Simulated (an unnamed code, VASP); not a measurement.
# Cross-check of Ga2AsP between VASP and the unnamed code, part 2 of 2

Wanted: the spread between two codes on one cell, functional and k mesh. The cell is taken from a series of runs on this material, whose earlier steps may have relaxed, scaled, displaced or heated it; both programs get it as it stands.

VASP 6.6.1 and the unnamed code.

So far: The starting structure; VASP: relaxation of cell and atoms, r2SCAN.

### 3. The unnamed code: relaxation of cell and atoms, r2SCAN

Level of this step: the unnamed code beside VASP: Kohn-Sham DFT, plane waves, r2SCAN (unnamed code).

The unnamed code runs on its PAW soft_1 files.

The same cell, functional, mesh and smearing now go to the unnamed code.

input.yaml

```yaml
crystal:
  lattice:
    - [0.0, 5.5515, 5.5515]
    - [5.5515, 0.0, 5.5515]
    - [5.5515, 5.5515, 0.0]
  atoms:
    - { symbol: As, position: [0.375, 0.875, 0.875] }
    - { symbol: As, position: [0.875, 0.375, 0.375] }
    - { symbol: As, position: [0.875, 0.875, 0.375] }
    - { symbol: As, position: [0.875, 0.875, 0.875] }
    - { symbol: Ga, position: [0.0, 0.0, 0.0] }
    - { symbol: Ga, position: [0.0, 0.0, 0.5] }
    - { symbol: Ga, position: [0.0, 0.5, 0.0] }
    - { symbol: Ga, position: [1.0, 0.5, 0.5] }
    - { symbol: Ga, position: [0.5, 0.0, 0.0] }
    - { symbol: Ga, position: [0.5, 1.0, 0.5] }
    - { symbol: Ga, position: [0.5, 0.5, 0.0] }
    - { symbol: Ga, position: [0.5, 0.5, 0.5] }
    - { symbol: P, position: [0.375, 0.375, 0.375] }
    - { symbol: P, position: [0.375, 0.375, 0.875] }
    - { symbol: P, position: [0.375, 0.875, 0.375] }
    - { symbol: P, position: [0.875, 0.375, 0.875] }
kpoints:
  mp_grid: { grid: [4, 4, 4] }
scf:
  occupations: { method: fermi_dirac, width: 0.02 }
hamiltonian:
  xc: r2scan
  pseudopotentials: { kind: paw, paw: { folder: soft_1 } }
basis:
  ecutwfc: 600
output:
  forces: true
  stress: true
  write_density: true
  write_potential: true
  elf: true
  volumetric_format: npy
relax:
  f_tol: 0.005
  max_steps: 70
  cell: { stress_tol: 0.02, p_target: 0 }
```

The run is started by

```sh
> dft run input.yaml --threads 4 --pin off --max-ram 10240MiB --backend cpu --events-out ev --progress --plain --runs-dir out
```

Numbers of over 12 decimals in the logs are rounded to 6 here.

Output:

```text
Engine: dft, aarch64-unknown-linux-gnu
Pseudopotentials: kind: paw
Pseudopotential: As, paw, valence charge 15, recommended cutoff 500 eV (meta_gga), soft_1/As.paw
Pseudopotential: Ga, paw, valence charge 13, recommended cutoff 500 eV (meta_gga), soft_1/Ga.paw
Pseudopotential: P, paw, valence charge 5, recommended cutoff 500 eV (meta_gga), soft_1/P.paw
Functional definition: r2SCAN
  parameter k0 = 0.174
  parameter k1 = 0.065
  parameter a1 = 4.9479
  exchange = r2scan_x(k0 = k0, k1 = k1, a1 = a1)
  correlation = r2scan_c
Crystal: 16 atoms, lattice volume = 342.185 Å³
Basis set: ecut = 600 eV, 11527 PW (Γ), exchange–correlation on 256×256×256 points (64 copies of the dense FFT grid, shifted against one another)
Bands: 111, of which v1, the nominal top of the filled ones, is band 92 counted from 1 (91 counted from 0)
Symmetry: 4 space group operations
Space group: Ima2 (ITA 46), of the structure as read, at distance tolerance 7.0e-5 Å
k-points: 18 of 64 (time reversal used)
Non-local potential: As, projectors of the file, l = 0: 2, l = 1: 2, l = 2: 3, l = 3: 1
Non-local potential: Ga, projectors of the file, l = 0: 2, l = 1: 2, l = 2: 3, l = 3: 1
Non-local potential: P, projectors of the file, l = 0: 2, l = 1: 2, l = 2: 1
PAW form: soft (Blöchl's): semilocal exchange-correlation on the pseudo side does not see the compensation charge
PAW frozen core: As, regenerated for the run's functional (the file was generated under x = pbe(κ = 0.804, μ = 0.219515), c = pbe(β = 0.066725))
PAW frozen core: Ga, regenerated for the run's functional (the file was generated under x = pbe(κ = 0.804, μ = 0.219515), c = pbe(β = 0.066725))
PAW frozen core: P, regenerated for the run's functional (the file was generated under x = pbe(κ = 0.804, μ = 0.219515), c = pbe(β = 0.066725))
PAW one-centre angular grid: As, 590 points (default); XC on 160 Gauss nodes
PAW one-centre angular grid: Ga, 590 points (default); XC on 160 Gauss nodes
PAW one-centre angular grid: P, 302 points (default); XC on 160 Gauss nodes
Initial density: superposition of atomic densities (chi_scale 0.1, normalization cell, long waves kept (reshape's long-wave potential 0.03 eV rms))
Initial wavefunctions: pseudopotential atomic-orbital guess
Functional: x = r2scan, c = r2scan; τ floored in thin density (d = 2e-4 eV/Å³)
iter 1 solved again at ethr=2.85e-3 eV; its pass at ethr=3.10e-3 eV (dr2=5.25e0 eV) is discarded
SCF iter   1: F=—  HF=-52824.827730 eV  |F-HF|=—  |Δ(HF+E_count)|=         —  Δρ=5.02e-2  dr2=5.22e0  dr2_τ=8.75e-2  ethr=2.85e-3  ⟨swp⟩=1.6  Hψ=10446  notcnv=0
preconditioner: auto → Resta (q_TF=auto, 2.460 Å⁻¹)  ε∞=3.6  [insulator: Δε(μ)=1.465 eV  Ē_g=15.054 eV  σ=0.020 eV  W_gap=1.00  n_scr=64 (ndim 8)  ℏωp=24.1 eV  f_vac=0.000  D(μ)=0.00/eV (n_scr^D=0)  ε∞_Penn≈3.6]
SCF iter   2: F=—  HF=-52824.745536 eV  |F-HF|=—  |Δ(HF+E_count)|=   8.22e-2  Δρ=2.81e-2  dr2=1.69e0  dr2_τ=7.86e-3  ethr=2.83e-3  ⟨swp⟩=2.2  Hψ=2356  notcnv=0
SCF iter   3: F=—  HF=-52824.812733 eV  |F-HF|=—  |Δ(HF+E_count)|=   6.72e-2  Δρ=4.18e-3  dr2=7.53e-2  dr2_τ=1.76e-3  ethr=9.20e-4  ⟨swp⟩=4.2  Hψ=3694  notcnv=0  defer=34
SCF iter   4: F=—  HF=-52824.781181 eV  |F-HF|=—  |Δ(HF+E_count)|=   3.16e-2  Δρ=2.54e-3  dr2=1.65e-2  dr2_τ=2.30e-4  ethr=4.09e-5  ⟨swp⟩=3.7  Hψ=3867  notcnv=0  defer=91
SCF iter   5: F=—  HF=-52824.783182 eV  |F-HF|=—  |Δ(HF+E_count)|=   2.00e-3  Δρ=7.84e-4  dr2=2.56e-3  dr2_τ=4.38e-5  ethr=8.99e-6  ⟨swp⟩=2.0  Hψ=3458  notcnv=0  defer=89
SCF iter   6: F=—  HF=-52824.783840 eV  |F-HF|=—  |Δ(HF+E_count)|=   6.58e-4  Δρ=1.34e-4  dr2=8.30e-5  dr2_τ=1.29e-6  ethr=1.39e-6  ⟨swp⟩=2.0  Hψ=3378  notcnv=0  defer=89
SCF iter   7: F=—  HF=-52824.783935 eV  |F-HF|=—  |Δ(HF+E_count)|=   9.53e-5  Δρ=5.49e-5  dr2=9.46e-6  dr2_τ=1.87e-7  ethr=4.51e-8  ⟨swp⟩=2.0  Hψ=3565  notcnv=0  defer=89
SCF iter   8: F=—  HF=-52824.783931 eV  |F-HF|=—  |Δ(HF+E_count)|=   4.27e-6  Δρ=2.20e-5  dr2=1.38e-6  dr2_τ=2.53e-8  ethr=5.14e-9  ⟨swp⟩=2.0  Hψ=3565  notcnv=0  defer=89
SCF iter   9: F=—  HF=-52824.783931 eV  |F-HF|=—  |Δ(HF+E_count)|=   6.28e-7  Δρ=6.30e-6  dr2=1.40e-7  dr2_τ=1.65e-9  ethr=7.47e-10  ⟨swp⟩=2.0  Hψ=3457  notcnv=0  defer=89
SCF iter  10: F=-52824.783931 eV  HF=-52824.783931 eV  |F-HF|=2.19e-8  |Δ(HF+E_count)|=   1.14e-8  Δρ=2.23e-6  dr2=1.19e-8  dr2_τ=1.83e-10  ethr=5.43e-11  ⟨swp⟩=10.0  Hψ=13921  notcnv=0
SCF 1 converged in 10 iterations: F = -52824.783931 eV  dr2 = 1.19e-8
  greatest PAW one-centre occupation: 0.999 electrons in one spin orbital (limit 2), on the As atom at site 3 (counted from 0), in its partial waves of l = 2
relax step   1: F+E_penalty+E_count = -52824.78393126 eV  Δ(F+E_penalty+E_count) = +0.000e0 eV  max|allowed force component| = 7.268e-1 eV/Å  Δτ_max = 0.0000 Å  P = +0.397 GPa  Ω = 342.185 Å³  (10 SCF iters, dr2 threshold 1.00e-7 eV, accepted)
[...]
basis re-selected at this cell: Δ(F+E_penalty+E_count) = -5.871e-5 eV, ΔP = +0.000 GPa vs the last step (what re-selecting the basis moved, of the pressure what is left beyond the Pulay correction that the steps carried, after the strain that the cell walked since its last selection, with what the two solves' SCF thresholds leave and, on support functions, any second-order correction that the steps lacked; it is no m [...]
SCF converged after 5 iterations
Free energy (F): -52824.911505 eV
Harris-Foulkes:  -52824.911505 eV  (|F-HF|=1.46e-10)
Internal energy: -52824.911505 eV  (E = F + TS)
E sigma→0 (E₀):  -52824.911505 eV
Fermi energy:    8.084832 eV
--- Per-component energies (eV) ---
  E_band       = -1633.762049
  E_kinetic    = 1554.663786
  E_local      = -22311.572068  (includes V_loc(G=0)·N_el)
  E_nonlocal   = -2171.356575
  E_hartree    = 13093.129460
  E_xc         = -996.869889
  E_vxc        = -1035.902547  (∫ρ·V_xc dr)
  E_paw        = -26418.846775  (= ΣΔE_a)
  E_vpaw       = -3907.894436  (= ΣTr[D̂ρ^β])
  E_aug_tail   = -0.000060  (compensation charges beyond the density's cutoff)
  E_vtau       = 52.041162  (kinetic-family band-sum trace: ∫τ·v_τ [+ j·A + Jᵃ·Aᵃ] dr)
  E_ewald      = -15562.641916
  E_core_change = -11.417469  (= ΣΔE_core)
  E_smearing   = -0.000000  (= −TS)
  E_closure    = 0.000000  (closes the sum)
  Σ components = -52824.911505   (vs F -52824.911505, Δ=0.00e0)
--- Forces (eV/Å), atoms counted from 1 ---
  atom   1  As    -0.00164510     0.00164510    -0.00116296
  atom   2  As     0.00164510    -0.00164510    -0.00116296
  atom   3  As    -0.00000000     0.00000000    -0.00095299
  atom   4  As    -0.00000000     0.00000000    -0.00095299
  atom   5  Ga     0.00189918    -0.00189918     0.00082061
  atom   6  Ga    -0.00189918     0.00189918     0.00082061
  atom   7  Ga    -0.00046223    -0.00041588     0.00077313
  atom   8  Ga     0.00041588     0.00046223     0.00077313
  atom   9  Ga     0.00046223     0.00041588     0.00077313
  atom  10  Ga    -0.00041588    -0.00046223     0.00077313
  atom  11  Ga     0.00163750    -0.00163750     0.00065361
  atom  12  Ga    -0.00163750     0.00163750     0.00065361
  atom  13  P     -0.00000000     0.00000000    -0.00043514
  atom  14  P     -0.00000000     0.00000000    -0.00043514
  atom  15  P      0.00120734    -0.00120734    -0.00046926
  atom  16  P     -0.00120734     0.00120734    -0.00046926
  max |Σ_I F_I| component: 2.63e-7 eV/Å
--- Stress (GPa, compression-positive) ---
        0.000506      -0.002274      -0.000000
       -0.002274       0.000506      -0.000000
       -0.000000      -0.000000      -0.003925
  P = ⅓ Tr σ = -0.0010 GPa (-0.010 kbar)
--- Band table (eV; the first three rows and the last of 18) ---
  k-point 0: bands = [... 88 lower, 6.3146, 7.2894, 7.3159, 7.3245, 8.8340, 8.9085, 8.9198, 8.9587, ... 15 higher]
  k-point 1: bands = [... 88 lower, 6.2502, 6.3015, 7.0457, 7.0743, 9.0742, 9.2459, 9.3581, 9.4153, ... 15 higher]
  k-point 2: bands = [... 88 lower, 6.5755, 6.5755, 6.6341, 6.6341, 9.4162, 9.4162, 9.8162, 9.8162, ... 15 higher]
  k-point 17: bands = [... 88 lower, 5.9899, 6.0173, 6.0179, 6.1684, 9.6058, 9.6394, 10.4955, 10.5578, ... 15 higher]
--- Relaxed structure (4 steps of the walk, 4 accepted, 1 SCFs on fresh bases) ---
  F+E_penalty+E_count = -52824.91150544 eV   max|allowed force component| = 1.899e-3 eV/Å   (the final SCF, on the basis selected at the relaxed cell)
  cell:  # Å, volume = 343.2844 Å³
    - [-0.000299213, 5.557716, 5.556883]
    - [5.557716, -0.000299213, 5.556883]
    - [5.557417, 5.557417, 0]
  atoms:
    - { symbol: As, position: [0.375237, 0.874836, 0.874964] }
    - { symbol: As, position: [0.874836, 0.375237, 0.374964] }
    - { symbol: As, position: [0.874843, 0.874843, 0.375157] }
    - { symbol: As, position: [0.874843, 0.874843, 0.875157] }
    - { symbol: Ga, position: [-0.00192332, 0.0068432, -0.00245994] }
    - { symbol: Ga, position: [0.0068432, -0.00192332, 0.497540] }
    - { symbol: Ga, position: [0.00479657, 0.495163, -0.0042087] }
    - { symbol: Ga, position: [1.004797, 0.495163, 0.504249] }
    - { symbol: Ga, position: [0.495163, 0.00479657, 0.00424904] }
    - { symbol: Ga, position: [0.495163, 1.004797, 0.495791] }
    - { symbol: Ga, position: [0.501716, 0.493563, 0.00236022] }
    - { symbol: Ga, position: [0.493563, 0.501716, 0.502360] }
    - { symbol: P, position: [0.375017, 0.375017, 0.374983] }
    - { symbol: P, position: [0.375017, 0.375017, 0.874983] }
    - { symbol: P, position: [0.375206, 0.874882, 0.374956] }
    - { symbol: P, position: [0.874882, 0.375206, 0.874956] }
```

Together with a second run for the bands and any earlier pass of the relaxation (not shown), it took 5.5 min on 4 threads of Arm Neoverse V2, shared host.

The column dr2 measures how far the density is from self-consistency, as an energy; F and HF (Harris–Foulkes) agree once it is small.

### 4. Side by side

Known differences besides the potentials themselves: VASP keeps PBE cores, the unnamed code makes them for the functional; the data sets hold 184 valence electrons in the unnamed code (on its PAW soft_1 files) and 144 in VASP; the cutoff is 600 eV in the unnamed code and 550 eV in VASP; the unnamed code adds a Pulay correction to the stress that steers its cell, VASP none. Total energies have different zeros and are not compared.

Compared:

```tsv
quantity	unnamed code	VASP	difference
volume (Å³)	343.28	343.53	-0.07 %
edge a after relaxation, in the typed setting (Å)	7.859	7.861	-0.02 %
```

### 5. Outcome

- difference in volume (relaxation of cell and atoms, r2SCAN): -0.070 %

The difference in volume is -0.070 % (relaxation of cell and atoms, r2SCAN), within the 1.2 % picked in this series as the mark of a large difference, as far as the stopping tolerances let one tell. The data sets hold unlike numbers of valence electrons (184 in the unnamed code and 144 in VASP), so part of the differences may come from the potentials. Such differences can come from data sets, numerical settings and the points named under the comparisons, not from the functional's error against experiment.

[Lines on the potential files, build, host, timing and source positions are cut from VASP's logs without a mark.]

[Logs are printed without paths, hosts, clocks, repeated set-up lines and the standing remarks that a program may print on its own settings, such as how far it seeks lower states.]

[Hosts, paths, dates, database ids (printed as entryN), source tags and the programs' standing remarks are cut or masked in the printed files.]

[VASP runs that did not converge can be left out without a line of their own.]
